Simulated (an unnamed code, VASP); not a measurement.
## Cross-check of ZnAg (Ag-Zn-Zn-Ag stack, (100) layers) between VASP and the unnamed code

Aim: how closely do two programs agree when they are given the same cell, functional and k mesh? Of the first pair: The structure shown is the start of the unnamed-code relaxation below; VASP solves that cell, so the two are compared at the walk's first step.

Calculated with the unnamed code; plane waves, with VASP 6.6.1 beside it; PBEsol.

## 1. Set-up

The cell holds 4 atoms: 2 Ag and 2 Zn. Cell: a = 2.776 Å, b = 2.776 Å, c = 35.577 Å, α = 90.0°, β = 90.0°, γ = 90.0°. It derives from ZnAg. Vacuum lies along c. The height across the vacuum is the one that the program set for its solve, not the one typed.

## 2. The unnamed code: relaxation, PBEsol

The unnamed code runs on its PAW soft_1 files.

The two programs are compared at the cell with which this relaxation starts, whose forces are those of its first step.

Input file input.yaml:

```yaml
crystal:
  lattice:
    - [2.77596, 0.0, 0.0]
    - [0.0, 2.77596, 0.0]
    - [0.0, 0.0, 16.8887]
  atoms:
    - { symbol: Ag, position: [0.0, 0.0, 0.32566162] }
    - { symbol: Zn, position: [0.5, 0.5, 0.44188721] }
    - { symbol: Zn, position: [0.0, 0.0, 0.55811279] }
    - { symbol: Ag, position: [0.5, 0.5, 0.67433838] }
  periodic: [true, true, false]
kpoints:
  mp_grid: { grid: [10, 10, 1] }
hamiltonian:
  xc: pbesol
  pseudopotentials: { kind: paw, paw: { folder: soft_1 }, xc_functional: pbe }
scf:
  occupations: { method: gaussian, width: 0.1 }
output:
  forces: true
  stress: true
  eigenvalues: true
relax:
  adjacent_minimum: "off"
  f_tol: 0.005
  max_steps: 80
  cell: { stress_2d_tol: 0.02 }
```

The run is started by

```sh
$ dft run input.yaml --threads 4 --pin off --max-ram 12288MiB --backend cpu --events-out ev --progress --plain --runs-dir out
```

Numbers of over 12 decimals in the logs are rounded to 6 here.

What it wrote:

```text
Warning: crystal.periodic: the lattice vector that does not repeat stood 0.000° off the slab's normal, 16.889 Å along it as the deck builds it. The run solves the slab on a vector along the normal, 35.577 Å long, with every atom where it was (on the deck's vector they left 11.00 Å outside them, and the widest stretch free of ions among them is 1.96 Å). A fractional position that the run reports is one of the run's ce [...]
crystal.periodic: the lattice vector that does not repeat stood 0.000° off the slab's normal, 16.889 Å along it as the deck builds it. The run solves the slab on a vector along the normal, 35.577 Å long, with every atom where it was (on the deck's vector they left 11.00 Å outside them, and the widest stretch free of ions among them is 1.96 Å). A fractional position that the run reports is one of the run's cell, which [...]
Engine: dft, aarch64-unknown-linux-gnu
Pseudopotentials: kind: paw
Pseudopotential: Ag, paw, valence charge 19, recommended cutoff 420 eV (normal), soft_1/Ag.paw
Pseudopotential: Zn, paw, valence charge 12, recommended cutoff 420 eV (normal), soft_1/Zn.paw
Functional definition: PBEsol
  exchange = pbesol_x
  correlation = pbesol_c
Crystal: 4 atoms, lattice volume = 274.158 Å³
Basis set: ecut = 420 eV, 5475 PW (Γ), exchange–correlation on 40×40×480 points (8 copies of the dense FFT grid, shifted against one another)
Bands: 38, of which v1, the nominal top of the filled ones, is band 31 counted from 1 (30 counted from 0)
Symmetry: 16 space group operations
Space group: P4/nmm (ITA 129), of the structure as read, at distance tolerance 6.5e-5 Å
k-points: 21 of 100
Non-local potential: Ag, projectors of the file, l = 0: 3, l = 1: 2, l = 2: 2, l = 3: 1
Non-local potential: Zn, projectors of the file, l = 0: 2, l = 1: 2, l = 2: 3, l = 3: 1
PAW form: soft (Blöchl's): semilocal exchange-correlation on the pseudo side does not see the compensation charge
PAW frozen core: Ag, regenerated for the run's functional, and the local potential with it (the file was generated under x = pbe(κ = 0.804, μ = 0.219515), c = pbe(β = 0.066725))
PAW frozen core: Zn, regenerated for the run's functional, and the local potential with it (the file was generated under x = pbe(κ = 0.804, μ = 0.219515), c = pbe(β = 0.066725))
PAW one-centre angular grid: Ag, 590 points (default); XC on 64 Gauss nodes
PAW one-centre angular grid: Zn, 590 points (default); XC on 64 Gauss nodes
Initial density: superposition of atomic densities (neutral atoms: chi_scale 0, normalization atom)
Initial wavefunctions: pseudopotential atomic-orbital guess
Functional: x = pbesol(κ = 0.804, μ = 0.123457), c = pbesol(β = 0.046)
SCF iter   1: F=—  HF=-21606.316519 eV  |F-HF|=—  |Δ(HF+E_count)|=         —  Δρ=3.28e-2  dr2=3.06e0  ethr=3.10e-3  ⟨swp⟩=16.2  Hψ=6305  notcnv=0  defer=6
[...]
Crystal: 4 atoms, lattice volume = 273.245 Å³
iter 1 solved again at ethr=3.88e-9 eV; its pass at ethr=3.10e-3 eV (dr2=2.41e-6 eV) is discarded
SCF iter   1: F=—  HF=-21605.555833 eV  |F-HF|=—  |Δ(HF+E_count)|=         —  Δρ=3.17e-5  dr2=2.60e-6  ethr=3.88e-9  ⟨swp⟩=4.9  Hψ=4545  notcnv=0
preconditioner: auto → LDOS  [insulator: Δε(μ)=0.122 eV  Ē_g=10.249 eV  σ=0.100 eV  W_gap=0.61  n_scr=24 (ndim 8)  ℏωp=15.2 eV  f_vac=0.736  D(μ)=1.18/eV (n_scr^D=10)  ε∞_Penn≈3.2  β→1.0]
SCF iter   2: F=—  HF=-21605.555857 eV  |F-HF|=—  |Δ(HF+E_count)|=   2.42e-5  Δρ=3.59e-5  dr2=4.70e-6  ethr=3.88e-9  ⟨swp⟩=3.1  Hψ=1762  notcnv=0
SCF iter   3: F=—  HF=-21605.555856 eV  |F-HF|=—  |Δ(HF+E_count)|=   9.53e-7  Δρ=6.78e-6  dr2=1.01e-7  ethr=3.88e-9  ⟨swp⟩=3.0  Hψ=1708  notcnv=0
SCF iter   4: F=—  HF=-21605.555856 eV  |F-HF|=—  |Δ(HF+E_count)|=   5.50e-8  Δρ=6.80e-6  dr2=7.54e-8  ethr=1.62e-10  ⟨swp⟩=3.4  Hψ=1922  notcnv=0
SCF iter   5: F=—  HF=-21605.555856 eV  |F-HF|=—  |Δ(HF+E_count)|=   1.72e-8  Δρ=2.07e-6  dr2=1.11e-8  ethr=1.22e-10  ⟨swp⟩=2.6  Hψ=1207  notcnv=0
iter 6 did not close the SCF: its close was put off until two iterations running show no level that it waits for move by more than its bar (scf_convergence_deferred on its scf_iter line)
SCF iter   6: F=-21605.555856 eV  HF=-21605.555856 eV  |F-HF|=3.38e-9  |Δ(HF+E_count)|=   2.04e-9  Δρ=4.42e-7  dr2=5.29e-10  ethr=1.00e-12  ⟨swp⟩=8.4  Hψ=5715  notcnv=0
iter 7 did not close the SCF: its close was put off until two iterations running show no level that it waits for move by more than its bar (scf_convergence_deferred on its scf_iter line)
[...]
SCF iter   9: F=-21605.555856 eV  HF=-21605.555856 eV  |F-HF|=2.66e-10  |Δ(HF+E_count)|=  1.64e-10  Δρ=7.54e-9  dr2=1.08e-13  ethr=1.00e-12  ⟨swp⟩=2.7  Hψ=2459  notcnv=0
SCF 4 converged in 9 iterations: F = -21605.555856 eV  dr2 = 1.08e-13
relax step   4: F+E_penalty+E_count = -21605.55585640 eV  Δ(F+E_penalty+E_count) = -6.463e-6 eV  max|allowed force component| = 9.282e-4 eV/Å  Δτ_max = 0.0009 Å  P = +0.003 N/m  Ω = 273.245 Å³  energy of the carried Pulay correction = +1.302e-4 eV  fix = [c, alpha, beta]  reactions: c +0.000 N/m  (9 SCF iters, dr2 threshold 5.42e-10 eV, accepted)
Initial wavefunctions: pseudopotential atomic-orbital guess (no wavefunctions were taken with the density)
iter 1 solved again at ethr=4.06e-6 eV; its pass at ethr=3.10e-3 eV (dr2=2.52e-3 eV) is discarded
SCF iter   1: F=—  HF=-21605.555730 eV  |F-HF|=—  |Δ(HF+E_count)|=         —  Δρ=6.57e-6  dr2=1.06e-7  ethr=4.06e-6  ⟨swp⟩=4.6  Hψ=9213  notcnv=0
eigensolver tolerance schedule: the retry pair's looser diagonalisation over-reported the residual by 23834.03 of it (diagonalisation noise at an unbounded share of the residual, at the tolerance the schedule requests for it); recorded, not acted on — ethr = c·dr2/N_el stays at c = 1.0e-1
SCF iter   2: F=—  HF=-21605.555721 eV  |F-HF|=—  |Δ(HF+E_count)|=   8.98e-6  Δρ=7.55e-6  dr2=1.20e-7  ethr=1.71e-10  ⟨swp⟩=6.6  Hψ=3718  notcnv=0
SCF iter   3: F=—  HF=-21605.555721 eV  |F-HF|=—  |Δ(HF+E_count)|=   9.61e-9  Δρ=5.80e-6  dr2=6.72e-8  ethr=1.71e-10  ⟨swp⟩=2.5  Hψ=1389  notcnv=0
SCF iter   4: F=—  HF=-21605.555721 eV  |F-HF|=—  |Δ(HF+E_count)|=   1.19e-8  Δρ=1.23e-6  dr2=6.38e-9  ethr=1.08e-10  ⟨swp⟩=3.0  Hψ=1450  notcnv=0
SCF iter   5: F=—  HF=-21605.555721 eV  |F-HF|=—  |Δ(HF+E_count)|=  6.55e-11  Δρ=8.08e-7  dr2=1.86e-9  ethr=1.03e-11  ⟨swp⟩=3.0  Hψ=1754  notcnv=0
SCF iter   6: F=—  HF=-21605.555721 eV  |F-HF|=—  |Δ(HF+E_count)|=  3.78e-10  Δρ=2.18e-7  dr2=1.41e-10  ethr=2.99e-12  ⟨swp⟩=2.9  Hψ=1676  notcnv=0
SCF iter   7: F=—  HF=-21605.555721 eV  |F-HF|=—  |Δ(HF+E_count)|=   2.10e-9  Δρ=6.41e-8  dr2=1.16e-11  ethr=1.00e-12  ⟨swp⟩=1.8  Hψ=1050  notcnv=0
SCF iter   8: F=-21605.555721 eV  HF=-21605.555721 eV  |F-HF|=1.42e-10  |Δ(HF+E_count)|=  6.62e-10  Δρ=1.43e-8  dr2=9.75e-13  ethr=1.00e-12  ⟨swp⟩=14.0  Hψ=6845  notcnv=0
SCF 5 converged in 8 iterations: F = -21605.555721 eV  dr2 = 9.75e-13
relax step   5: F+E_penalty+E_count = -21605.55572123 eV  Δ(F+E_penalty+E_count) = +1.352e-4 eV  max|allowed force component| = 9.008e-4 eV/Å  Δτ_max = 0.0000 Å  P = +0.006 N/m  Ω = 273.245 Å³  fix = [c, alpha, beta]  reactions: c +0.000 N/m  stress off target by 6.34e-3 N/m on what of the cell is left free  SCF on the basis re-selected at this cell (its energy is not comparable with the rows above)  (8 SCF iters)
basis re-selected at this cell: Δ(F+E_penalty+E_count) = +1.352e-4 eV, ΔP = +0.004 N/m vs the last step (what re-selecting the basis moved, of the pressure what is left beyond the Pulay correction that the steps carried, after the strain that the cell walked since its last selection, with what the two solves' SCF thresholds leave and, on support functions, any second-order correction that the steps lacked; it is no m [...]
SCF converged after 8 iterations
Free energy (F): -21605.555721 eV
Harris-Foulkes:  -21605.555721 eV  (|F-HF|=1.42e-10)
Internal energy: -21605.549816 eV  (E = F + TS)
E sigma→0 (E₀):  -21605.552768 eV
Entropy (-TS):   -0.005906 eV (-1.476 meV/atom)
Fermi energy:    -4.461970 eV
--- Per-component energies (eV) ---
  E_band       = -1579.238253
  E_kinetic    = 1231.838708
  E_local      = -291424.408736  (includes V_loc(G=0)·N_el)
  E_nonlocal   = 1705.372796
  E_hartree    = 144623.132637
  E_xc         = -471.991359
  E_vxc        = -504.890728  (∫ρ·V_xc dr)
  E_paw        = -11492.109263  (= ΣΔE_a)
  E_vpaw       = -1833.415877  (= ΣTr[D̂ρ^β])
  E_aug_tail   = 0.000201  (compensation charges beyond the density's cutoff)
  E_ewald      = 134220.375009
  E_core_change = 2.240192  (= ΣΔE_core)
  E_smearing   = -0.005906  (= −TS)
  E_closure    = -0.000000  (closes the sum)
  Σ components = -21605.555721   (vs F -21605.555721, Δ=0.00e0)
--- Forces (eV/Å), atoms counted from 1 ---
  atom   1  Ag     0.00000000     0.00000000     0.00032103
  atom   2  Zn     0.00000000     0.00000000    -0.00090077
  atom   3  Zn     0.00000000     0.00000000     0.00090077
  atom   4  Ag     0.00000000     0.00000000    -0.00032103
  max |Σ_I F_I| component: 5.42e-20 eV/Å
--- 2D stress c σ (N/m, compression-positive) ---
        0.006341       0.000000       0.000000
        0.000000       0.006341       0.000000
        0.000000       0.000000       0.000000
  P = ½ c Tr σ = 0.0063 N/m
--- Band table (eV; the first three rows and the last of 21) ---
  k-point 0: bands = [... 27 lower, -8.3304, -7.9883, -7.8099, -7.8094, -5.5981, -3.8354, -0.2626 (-0.2762°), -0.0687 (-0.1110°), ... 3 higher]
  k-point 1: bands = [... 27 lower, -8.3187, -7.9024, -7.9009, -7.8395, -5.2983, -3.4769, -0.0784 (-0.0911°), 0.1327 (0.0891°), ... 3 higher]
  k-point 2: bands = [... 27 lower, -8.2877, -8.1356, -8.1302, -7.3874, -4.5469, -2.5469, -0.3967 (-0.3967°), 0.4789 (0.4683°), ... 3 higher]
  k-point 20: bands = [... 27 lower, -7.0737, -4.3165, -4.3165, -1.9135, -1.9135, -1.4090, -1.4090, 1.3856, ... 3 higher]
  ° read free of the cell's end (the report's vacuum.weakly_bound_levels)
--- Relaxed structure (4 steps of the walk, 4 accepted, 1 SCFs on fresh bases) ---
  F+E_penalty+E_count = -21605.55572123 eV   max|allowed force component| = 9.008e-4 eV/Å   (the final SCF, on the basis selected at the relaxed cell)
  cell:  # Å, volume = 273.2447 Å³
    - [2.771333, 0, 0.0]
    - [0, 2.771333, 0.0]
    - [0.0, 0.0, 35.577394393224]
  atoms:
    - { symbol: Ag, position: [0, 0, 0.158914] }
    - { symbol: Zn, position: [0.5, 0.5, 0.212033] }
    - { symbol: Zn, position: [0, 0, 0.262670] }
    - { symbol: Ag, position: [0.5, 0.5, 0.315789] }
```

Run time: 26 s. Hardware: 4 threads of Arm Neoverse V2, shared host; peak memory 0.7 GiB.

## 3. VASP: single point, PBEsol, start cell, pair 1

The same cell, functional, mesh and smearing now go to VASP, with its own data sets.

Lines of VASP's logs that name or quote its potential files are left out.

Input file INCAR:

```
SYSTEM = ZnAg
PREC = Accurate
ENCUT = 400
EDIFF = 1E-06
NELM = 120
ISMEAR = 0
SIGMA = 0.1
LREAL = .FALSE.
ALGO = Normal
GGA = PS
NBANDS = 29
LASPH = .TRUE.
LORBIT = 11
LWAVE = .FALSE.
LCHARG = .FALSE.
ISIF = 2
LDIPOL = .TRUE.
IDIPOL = 3
DIPOL = 0.5 0.5 0.237
LVHAR = .TRUE.
GGA_COMPAT = .FALSE.
NELMDL = -8
KPAR = 2
```

Input file POSCAR:

```
ZnAg
1.0
    2.7759600000      0.0000000000      0.0000000000
    0.0000000000      2.7759600000      0.0000000000
    0.0000000000      0.0000000000     35.5773940000
Ag Zn
2 2
Direct
    0.0000000000      0.0000000000      0.1545925764
    0.5000000000      0.5000000000      0.3201105455
    0.5000000000      0.5000000000      0.2097652515
    0.0000000000      0.0000000000      0.2649378704
```

Input file KPOINTS:

```
Automatic mesh
0
Gamma
10 10 1
0 0 0
```

PAW data sets: Ag and Zn (PBE family, release 64).

The run is started by

```sh
$ mpirun -np 2 vasp_std
```

What it wrote:

```text
[banner, memory and clock lines left out]
running    2 mpi-ranks, on    1 nodes
 distrk:  each k-point on    1 cores,    2 groups
 distr:  one band on    1 cores,    1 groups

 POSCAR found type information on POSCAR AgZn
 POSCAR found :  2 types and       4 ions
|                                                                             |
|               ----> ADVICE to this user running VASP <----                  |
|                                                                             |
|     You enforced a specific xc type in the INCAR file but a different       |
|     [... a line on the potential file left out ...]
|     I HOPE YOU KNOW WHAT YOU ARE DOING!                                     |
|                                                                             |

 LDA part: xc-table for (Slater+PW92), standard interpolation
 POSCAR, INCAR and KPOINTS ok, starting setup
 FFT: planning ... GRIDC
 FFT: planning ... GRID_SOFT
 FFT: planning ... GRID
 WAVECAR not read
 entering main loop
       N       E                     dE             d eps       ncg     rms          rms(c)
DAV:   1     0.257875184438E+03    0.25788E+03   -0.17649E+04  1282   0.115E+03
DAV:   2     0.440491429695E+01   -0.25347E+03   -0.24228E+03  1442   0.288E+02
DAV:   3    -0.957248885137E+01   -0.13977E+02   -0.13858E+02  1336   0.895E+01
DAV:   4    -0.973322942226E+01   -0.16074E+00   -0.16060E+00  1420   0.902E+00
DAV:   5    -0.973623259436E+01   -0.30032E-02   -0.30031E-02  1675   0.972E-01
DAV:   6    -0.973629252885E+01   -0.59934E-04   -0.59935E-04  1441   0.109E-01
DAV:   7    -0.973629603500E+01   -0.35061E-05   -0.35060E-05  1444   0.190E-02
DAV:   8    -0.973629632452E+01   -0.28952E-06   -0.28978E-06  1027   0.387E-03    0.789E+00
DAV:   9    -0.890155544727E+01    0.83474E+00   -0.36176E+00  1348   0.220E+01    0.519E+00
DAV:  10    -0.887068708584E+01    0.30868E-01   -0.11732E-01  1316   0.274E+00    0.291E+00
DAV:  11    -0.885533744040E+01    0.15350E-01   -0.32802E-02  1328   0.178E+00    0.248E-01
DAV:  12    -0.885439575546E+01    0.94168E-03   -0.30983E-03  1483   0.117E+00    0.900E-02
DAV:  13    -0.885428105957E+01    0.11470E-03   -0.73795E-04  1378   0.181E-01    0.456E-02
DAV:  14    -0.885425324947E+01    0.27810E-04   -0.80141E-05  1414   0.672E-02    0.208E-02
DAV:  15    -0.885423951638E+01    0.13733E-04   -0.24602E-05  1427   0.856E-02    0.689E-03
DAV:  16    -0.885425640458E+01   -0.16888E-04   -0.14411E-05  1323   0.301E-02    0.522E-03
DAV:  17    -0.885430523715E+01   -0.48833E-04   -0.89124E-06  1093   0.274E-02    0.359E-03
DAV:  18    -0.885434304542E+01   -0.37808E-04   -0.32829E-06   959   0.116E-02    0.239E-03
DAV:  19    -0.885436687827E+01   -0.23833E-04   -0.15598E-06   904   0.542E-03    0.777E-04
DAV:  20    -0.885437947970E+01   -0.12601E-04   -0.60265E-07   884   0.263E-03    0.533E-04
DAV:  21    -0.885438727502E+01   -0.77953E-05   -0.28697E-07   884   0.289E-03    0.310E-04
DAV:  22    -0.885438921455E+01   -0.19395E-05   -0.57957E-08   889   0.199E-03    0.126E-04
DAV:  23    -0.885439077480E+01   -0.15602E-05   -0.30006E-08   749   0.879E-04    0.144E-04
DAV:  24    -0.885439131019E+01   -0.53539E-06   -0.17604E-08   794   0.612E-04
   1 F= -.88543913E+01 E0= -.88502502E+01  d E =-.828227E-02
```

Parts of OUTCAR (step 3):

```text
ion  position               nearest neighbor table
   1  0.000  0.000  0.155-   3 2.78   3 2.78   3 2.78   3 2.78
   2  0.500  0.500  0.320-   4 2.78   4 2.78   4 2.78   4 2.78
   3  0.500  0.500  0.210-   4 2.78   4 2.78   4 2.78   4 2.78   1 2.78   1 2.78   1 2.78   1 2.78

  LATTYP: Found a simple tetragonal cell.
 ALAT       =     2.7759600000
 C/A-ratio  =    12.8162487932

 Subroutine GETGRP returns: Found 16 space group operations
 (whereof  8 operations were pure point group operations)

The static configuration has the point symmetry C_4v.
 The point group associated with its full space group is D_4h.

 Found     21 irreducible k-points:

   k-points           NKPTS =     21   k-points in BZ     NKDIM =     21   number of bands    NBANDS=     29

   dimension x,y,z NGX =    18 NGY =   18 NGZ =  240
   dimension x,y,z NGXF=    36 NGYF=   36 NGZF=  480

   ENCUT  =  400.0 eV  29.40 Ry    5.42 a.u.   4.53  4.53 58.02*2*pi/ulx,y,z

   NELECT =      46.0000    total number of electrons

 k-points in reciprocal lattice and weights: Automatic mesh
   0.00000000  0.00000000  0.00000000       0.010
   0.10000000  0.00000000  0.00000000       0.040
   0.20000000  0.00000000  0.00000000       0.040
   0.30000000  0.00000000  0.00000000       0.040
   0.40000000  0.00000000  0.00000000       0.040
   0.50000000  0.00000000  0.00000000       0.020
   0.10000000  0.10000000  0.00000000       0.040
   0.20000000  0.10000000  0.00000000       0.080
   0.30000000  0.10000000  0.00000000       0.080
[...]
0.50000000  0.40000000  0.00000000       0.040
   0.50000000  0.50000000  0.00000000       0.010

 dipolmoment           0.000000      0.000000     -0.000001 electrons x Angstroem

 average (electrostatic) potential at core
       1 -81.1893       2 -81.1893       3 -41.5030       4 -41.5030

 E-fermi :  -2.1092

 k-point     1 :       0.0000    0.0000    0.0000
  band No.  band energies     occupation
    ...
     20      -5.8408      2.00000
     21      -5.6399      2.00000
     22      -5.3311      2.00000
     23      -5.3307      2.00000
     24      -3.3083      2.00000
     25      -1.6296      0.00000
     26       2.0613      0.00000
     27       2.2665      0.00000
     28       2.5606      0.00000
     29       2.6949      0.00000

 k-point     2 :       0.1000    0.0000    0.0000
  band No.  band energies     occupation
    ...
     20      -5.8290      2.00000
     21      -5.4871      2.00000
     22      -5.4220      2.00000
     23      -5.4211      2.00000
     24      -3.0251      2.00000
     25      -1.2744      0.00000
     26       2.2395      0.00000
     27       2.4641      0.00000
     28       2.7573      0.00000
     29       2.8832      0.00000

 k-point     3 :       0.2000    0.0000    0.0000
  band No.  band energies     occupation
    ...
     20      -5.7978      2.00000
     21      -5.6512      2.00000
     22      -5.6483      2.00000
     23      -5.0309      2.00000
     24      -2.3096      1.99541
     25      -0.3530      0.00000
     26       2.3425      0.00000
     27       2.8083      0.00000
     28       3.0558      0.00000
     29       3.3467      0.00000

  Total       -1.3004168     -1.3004168     -2.3153340      0.0000000      0.0000000      0.0000000
  in kB       -7.5996330     -7.5996330    -13.5308066      0.0000000      0.0000000      0.0000000
  external PRESSURE =      -9.5766908 kB  Pullay stress =       0.0000000 kB

  energy-cutoff  :      400.00
  volume of cell :      274.16
      direct lattice vectors                 reciprocal lattice vectors
     2.775960000  0.000000000  0.000000000     0.360235738  0.000000000  0.000000000
     0.000000000  2.775960000  0.000000000     0.000000000  0.360235738  0.000000000
     0.000000000  0.000000000 35.577394000     0.000000000  0.000000000  0.028107736

 POSITION                                       TOTAL-FORCE (eV/Angst)
 -----------------------------------------------------------------------------------
      0.00000      0.00000      5.50000         0.000000     -0.000000      0.267802
      1.38798      1.38798     11.38870        -0.000000      0.000000     -0.267802
      1.38798      1.38798      7.46290         0.000000      0.000000      0.261644
      0.00000      0.00000      9.42580         0.000000      0.000000     -0.261644
 -----------------------------------------------------------------------------------
    total drift:                                0.000000      0.000000     -0.000527

  FREE ENERGIE OF THE ION-ELECTRON SYSTEM (eV)
  ---------------------------------------------------
  free  energy   TOTEN  =        -8.8543913102 eV

  energy  without entropy=       -8.8461090386  energy(sigma->0) =       -8.85025017

 vacuum level on the upper side and lower side of the slab         2.423         2.423

 total charge
# of ion       s       p       d       tot
------------------------------------------
    1        0.435   0.271   9.153   9.860
    2        0.435   0.271   9.153   9.860
    3        0.595   0.426   9.731  10.752
    4        0.595   0.426   9.731  10.752
--------------------------------------------------
tot          2.060   1.396  37.769  41.224

[... 3 further parts left out ...]
```

The run ends at a pressure of -0.96 GPa, with forces up to 0.27 eV/Å.

(Continued in part 2 of 2.)

[Lines on the potential files, build, host, timing and source positions are cut from VASP's logs without a mark.]

[Logs are printed without paths, hosts, clocks, repeated set-up lines and the standing remarks that a program may print on its own settings, such as how far it seeks lower states.]

[Hosts, paths, dates, database ids (printed as entryN), source tags and the programs' standing remarks are cut or masked in the printed files.]

[VASP runs that did not converge can be left out without a line of their own.]
